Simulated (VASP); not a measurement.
All values below come from PBEsol GGA, VASP's PBE PAW potentials (set 64) (plane waves; VASP).

A VASP calculation is set up with these files.

File POSCAR:
```
CsPbCl3
1
    5.6100000000     0.0000000000     0.0000000000
    0.0000000000     5.6100000000     0.0000000000
    0.0000000000     0.0000000000     5.6100000000
Cs Pb Cl
1 1 3
Direct
  0.0000000000   0.0000000000   0.0000000000
  0.5000000000   0.5000000000   0.5000000000
  0.5000000000   0.0000000000   0.5000000000
  0.0000000000   0.5000000000   0.5000000000
  0.5000000000   0.5000000000   0.0000000000
```

### KPOINTS
```
Automatic mesh
0
Gamma
4 4 4
0 0 0
```

**INCAR**
```
# general
SYSTEM =CsPbCl3
PREC   =Accurate
ENCUT  =400
LREAL  =F
LASPH  =T

# electronic loop
EDIFF  =1E-6
NELM   =100
ALGO   =Normal
LMAXMIX=4

# smearing
ISMEAR =0
SIGMA  =0.05

# functional
GGA    =PS

# ions
IBRION =2
NSW    =60
ISIF   =3
EDIFFG =-0.02

# output
LWAVE  =F
LCHARG =F
```

POTCAR, in this order: Cs_sv Pb_d Cl (PBE.64 set). Program: vasp_std.

Output

### OUTCAR
```
 ion  position               nearest neighbor table
   1  0.000  0.000  0.000-
   2  0.500  0.500  0.500-   3 2.81   4 2.81   5 2.81   5 2.81   3 2.81   4 2.81
   3  0.500  0.000  0.500-   2 2.81   2 2.81
   4  0.000  0.500  0.500-   2 2.81   2 2.81
   5  0.500  0.500  0.000-   2 2.81   2 2.81
  LATTYP: Found a simple cubic cell.
 ALAT       =     5.6100000000
 Subroutine PRICEL returns:
 Original cell was already a primitive cell.
 Subroutine GETGRP returns: Found 48 space group operations
The static configuration has the point symmetry O_h .
The dynamic configuration has the point symmetry O_h .
 Subroutine INISYM returns: Found 48 space group operations
 Subroutine IBZKPT returns following result:
 Found     10 irreducible k-points:

 Following reciprocal coordinates:
            Coordinates               Weight
  0.000000  0.000000  0.000000      1.000000
  0.250000  0.000000  0.000000      6.000000
  0.500000  0.000000  0.000000      3.000000
  0.250000  0.250000  0.000000     12.000000
  0.500000  0.250000  0.000000     12.000000
  0.500000  0.500000  0.000000      3.000000
  0.250000  0.250000  0.250000      8.000000
  0.500000  0.250000  0.250000     12.000000
  0.500000  0.500000  0.250000      6.000000
  0.500000  0.500000  0.500000      1.000000
   k-points           NKPTS =     10   k-points in BZ     NKDIM =     10   number of bands    NBANDS=     26
   number of dos      NEDOS =    301   number of ions     NIONS =      5
   total plane-waves  NPLWV =  64000
   dimension x,y,z NGX =    40 NGY =   40 NGZ =   40
   dimension x,y,z NGXF=    80 NGYF=   80 NGZF=   80
   ions per type =               1   1   3
   PREC   = accura    normal or accurate (medium, high low for compatibility)
   ISTART =      0    job   : 0-new  1-cont  2-samecut
   ICHARG =      2    charge: 1-file 2-atom 10-const
   ISPIN  =      1    spin polarized calculation?
   LNONCOLLINEAR =      F non collinear calculations
...
```

### OSZICAR
```
       N       E                     dE             d eps       ncg     rms          rms(c)
DAV:   1     0.384500676932E+03    0.38450E+03   -0.17200E+04   520   0.127E+03
DAV:   2     0.275225626911E+02   -0.35698E+03   -0.34902E+03   636   0.325E+02
DAV:   3    -0.175168567569E+02   -0.45039E+02   -0.44860E+02   632   0.124E+02
DAV:   4    -0.190138289425E+02   -0.14970E+01   -0.14908E+01   712   0.294E+01
DAV:   5    -0.190715423950E+02   -0.57713E-01   -0.57696E-01   728   0.453E+00    0.532E+00
DAV:   6    -0.183864365377E+02    0.68511E+00   -0.15206E+00   704   0.133E+01    0.335E+00
DAV:   7    -0.183529570265E+02    0.33480E-01   -0.54095E-01   768   0.463E+00    0.159E+00
DAV:   8    -0.183611874034E+02   -0.82304E-02   -0.68576E-02   772   0.224E+00    0.270E-01
DAV:   9    -0.183608471120E+02    0.34029E-03   -0.13302E-02   746   0.952E-01    0.122E-01
DAV:  10    -0.183613788088E+02   -0.53170E-03   -0.14565E-03   636   0.247E-01    0.430E-02
DAV:  11    -0.183614366746E+02   -0.57866E-04   -0.13811E-04   710   0.938E-02    0.109E-02
DAV:  12    -0.183614405343E+02   -0.38598E-05   -0.27603E-05   700   0.669E-02    0.448E-03
DAV:  13    -0.183614403884E+02    0.14594E-06   -0.26081E-06   602   0.201E-02
   1 F= -.18361440E+02 E0= -.18361440E+02  d E =-.183614E+02
       N       E                     dE             d eps       ncg     rms          rms(c)
DAV:   1    -0.183731120803E+02   -0.11672E-01   -0.29585E-01   702   0.602E+00    0.591E-01
DAV:   2    -0.183636254798E+02    0.94866E-02   -0.20966E-02   708   0.146E+00    0.193E-01
DAV:   3    -0.183621493327E+02    0.14761E-02   -0.55520E-03   674   0.782E-01    0.905E-02
DAV:   4    -0.183621071606E+02    0.42172E-04   -0.18514E-04   790   0.115E-01    0.501E-02
DAV:   5    -0.183620925889E+02    0.14572E-04   -0.37713E-05   626   0.624E-02    0.129E-02
DAV:   6    -0.183620903092E+02    0.22797E-05   -0.41327E-06   560   0.165E-02    0.215E-03
DAV:   7    -0.183620903356E+02   -0.26417E-07   -0.51741E-07   346   0.694E-03
   2 F= -.18362090E+02 E0= -.18362090E+02  d E =-.649947E-03
```

### OUTCAR
```
------------------------ aborting loop because EDIFF is reached ----------------------------------------
  FORCE on cell =-STRESS in cart. coord.  units (eV):
  Direction    XX          YY          ZZ          XY          YZ          ZX
  --------------------------------------------------------------------------------------
  Total        0.0323120      0.0323120      0.0323120     -0.0000000     -0.0000000      0.0000000
  in kB        0.2915783      0.2915783      0.2915783     -0.0000000     -0.0000000      0.0000000
  external PRESSURE =       0.2915783 kB  Pullay stress =       0.0000000 kB
  volume of cell :      177.55
      direct lattice vectors                 reciprocal lattice vectors
     5.620475982  0.000000000  0.000000000     0.177920874  0.000000000 -0.000000000
    -0.000000000  5.620475982 -0.000000000    -0.000000000  0.177920874  0.000000000
     0.000000000 -0.000000000  5.620475982    -0.000000000  0.000000000  0.177920874
 POSITION                                       TOTAL-FORCE (eV/Angst)
 -----------------------------------------------------------------------------------
      0.00000      0.00000      0.00000         0.000000      0.000000      0.000000
      2.81024      2.81024      2.81024        -0.000000      0.000000      0.000000
      2.81024     -0.00000      2.81024         0.000000     -0.000000      0.000000
     -0.00000      2.81024      2.81024         0.000000     -0.000000      0.000000
      2.81024      2.81024      0.00000         0.000000      0.000000      0.000000
 -----------------------------------------------------------------------------------
    total drift:                                0.000000      0.000000     -0.000000
  FREE ENERGIE OF THE ION-ELECTRON SYSTEM (eV)
  ---------------------------------------------------
  free  energy   TOTEN  =       -18.3620903356 eV

  energy  without entropy=      -18.3620903356  energy(sigma->0) =      -18.36209034

 reached required accuracy - stopping structural energy minimisation
```
(Selected blocks of OUTCAR.)

### CONTCAR
```
CsPbCl3
   1.00000000000000
     5.6204759821410484    0.0000000000000000    0.0000000000000000
    -0.0000000000000000    5.6204759821410484   -0.0000000000000000
     0.0000000000000000   -0.0000000000000000    5.6204759821410484
  Cs              Pb              Cl
     1     1     3
Direct
     0.0000000000000000    0.0000000000000000    0.0000000000000000
     0.5000000000000000    0.5000000000000000    0.5000000000000000
     0.5000000000000000    0.0000000000000000    0.5000000000000000
     0.0000000000000000    0.5000000000000000    0.5000000000000000
     0.5000000000000000    0.5000000000000000    0.0000000000000000
```

The compound is CsPbCl3 in the cubic perovskite structure, the ideal cubic form; the compound distorts at low or room temperature. This run relaxes it. Symmetry was kept, so distortions that lower it aren't found. The start is an ideal cubic cell with a = 5.61 Å.
